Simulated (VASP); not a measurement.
These are RPBE GGA, VASP's PBE PAW potentials (set 64) (plane waves; VASP) values and carry that method's errors.

VASP ran on this input.

**KPOINTS**
```
Automatic
0
Gamma
  11 11 11
0 0 0
```

INCAR:
```
ALGO = Normal
EDIFF = 1E-7
ENCUT = 520
GGA = RP
ISIF = 2
ISMEAR = -5
LASPH = .TRUE.
LCHARG = .TRUE.
LORBIT = 11
LREAL = .FALSE.
LWAVE = .FALSE.
NEDOS = 601
NELM = 100
PREC = Accurate
SYSTEM = AlN
```

File POSCAR:
```
AlN
1
    0.0000000000     2.2125546941     2.2125546941
    2.2125546941     0.0000000000     2.2125546941
    2.2125546941     2.2125546941     0.0000000000
Al N
1 1
Direct
  0.0000000000   0.0000000000   0.0000000000
  0.2500000000   0.2500000000   0.2500000000
```

POTCAR, in this order: Al N (PBE.64 set). Program: vasp_std.

The run wrote:

### OSZICAR
```
       N       E                     dE             d eps       ncg     rms          rms(c)
DAV:   1     0.115681476520E+02    0.11568E+02   -0.41405E+03   928   0.834E+02
DAV:   2    -0.158158623528E+02   -0.27384E+02   -0.26953E+02  1208   0.144E+02
DAV:   3    -0.163786329836E+02   -0.56277E+00   -0.56277E+00  1064   0.265E+01
DAV:   4    -0.163804251735E+02   -0.17922E-02   -0.17922E-02  1336   0.138E+00
DAV:   5    -0.163804300732E+02   -0.48997E-05   -0.48997E-05  1048   0.512E-02    0.857E+00
DAV:   6    -0.141251526788E+02    0.22553E+01   -0.13159E+01   984   0.232E+01    0.307E+00
DAV:   7    -0.141294076479E+02   -0.42550E-02   -0.10322E-01   936   0.337E+00    0.209E+00
DAV:   8    -0.141336405717E+02   -0.42329E-02   -0.25151E-02   960   0.210E+00    0.446E-01
DAV:   9    -0.141332620448E+02    0.37853E-03   -0.10226E-03  1312   0.252E-01    0.231E-01
DAV:  10    -0.141334715706E+02   -0.20953E-03   -0.68449E-04   952   0.219E-01    0.546E-02
DAV:  11    -0.141334640116E+02    0.75590E-05   -0.37347E-05  1096   0.434E-02    0.244E-02
DAV:  12    -0.141334643031E+02   -0.29151E-06   -0.50679E-06   968   0.208E-02    0.124E-03
DAV:  13    -0.141334643061E+02   -0.29619E-08   -0.33616E-07  1288   0.415E-03
   1 F= -.14133464E+02 E0= -.14133464E+02  d E =0.000000E+00
```

**OUTCAR**
```
------------------------ aborting loop because EDIFF is reached ----------------------------------------
  FORCE on cell =-STRESS in cart. coord.  units (eV):
  Direction    XX          YY          ZZ          XY          YZ          ZX
  --------------------------------------------------------------------------------------
  Total        0.0010202      0.0010202      0.0010202     -0.0000000     -0.0000000     -0.0000000
  in kB        0.0754575      0.0754575      0.0754575     -0.0000000     -0.0000000     -0.0000000
  external PRESSURE =       0.0754575 kB  Pullay stress =       0.0000000 kB
  volume of cell :       21.66
      direct lattice vectors                 reciprocal lattice vectors
     0.000000000  2.212554694  2.212554694    -0.225983114  0.225983114  0.225983114
     2.212554694  0.000000000  2.212554694     0.225983114 -0.225983114  0.225983114
     2.212554694  2.212554694  0.000000000     0.225983114  0.225983114 -0.225983114
  FREE ENERGIE OF THE ION-ELECTRON SYSTEM (eV)
  ---------------------------------------------------
  free  energy   TOTEN  =       -14.1334643061 eV

  energy  without entropy=      -14.1334643061  energy(sigma->0) =      -14.13346431

 total charge

# of ion       s       p       d       tot
------------------------------------------
    1        0.367   0.425   0.000   0.792
    2        1.227   2.612   0.000   3.839
--------------------------------------------------
tot          1.594   3.037   0.000   4.631
```
(Selected blocks of OUTCAR.)

### OUTCAR
```
 val. band max:        5.7208574824   @ k =   0.0000   0.0000   0.0000

 cond. band min:       9.1817952160   @ k =   0.4545   0.4545   0.0000


 Fermi energy:         5.7486414177

 k-point     1 :       0.0000    0.0000    0.0000
  band No.  band energies     occupation
      1      -9.0793      2.00000
      2       5.7209      2.00000
      3       5.7209      2.00000
      4       5.7209      2.00000
      5       9.6141      0.00000
      6      18.0066      0.00000
      7      18.0066      0.00000
      8      18.0066      0.00000

 k-point     2 :       0.0909    0.0000    0.0000
  band No.  band energies     occupation
      1      -8.9648      2.00000
      2       5.0351      2.00000
      3       5.6786      2.00000
      4       5.6786      2.00000
      5      10.1884      0.00000
      6      17.6835      0.00000
      7      18.1193      0.00000
      8      18.1193      0.00000

 k-point     3 :       0.1818    0.0000    0.0000
  band No.  band energies     occupation
      1      -8.6359      2.00000
      2       3.6457      2.00000
      3       5.5700      2.00000
      4       5.5700      2.00000
      5      11.2239      0.00000
      6      16.9829      0.00000
      7      18.1476      0.00000
      8      18.1476      0.00000

 k-point     4 :       0.2727    0.0000    0.0000
  band No.  band energies     occupation
      1      -8.1454      2.00000
      2       2.1731      2.00000
      3       5.4370      2.00000
      4       5.4370      2.00000
      5      12.0849      0.00000
      6      16.2774      0.00000
      7      17.6648      0.00000
      8      17.6648      0.00000

 k-point     5 :       0.3636    0.0000    0.0000
  band No.  band energies     occupation
      1      -7.6075      2.00000
      2       0.9187      2.00000
      3       5.3228      2.00000
      4       5.3228      2.00000
      5      12.5969      0.00000
      6      15.7311      0.00000
      7      17.0810      0.00000
...
```

The compound is AlN in the zinc blende structure, a metastable form; wurtzite is the usual one. It was relaxed first. The 11×11×11 mesh misses the X point (0.5 0.5 0), where the conduction band has its minimum, so the band minimum printed is that of the nearest mesh point and the gap read from it is somewhat too wide.
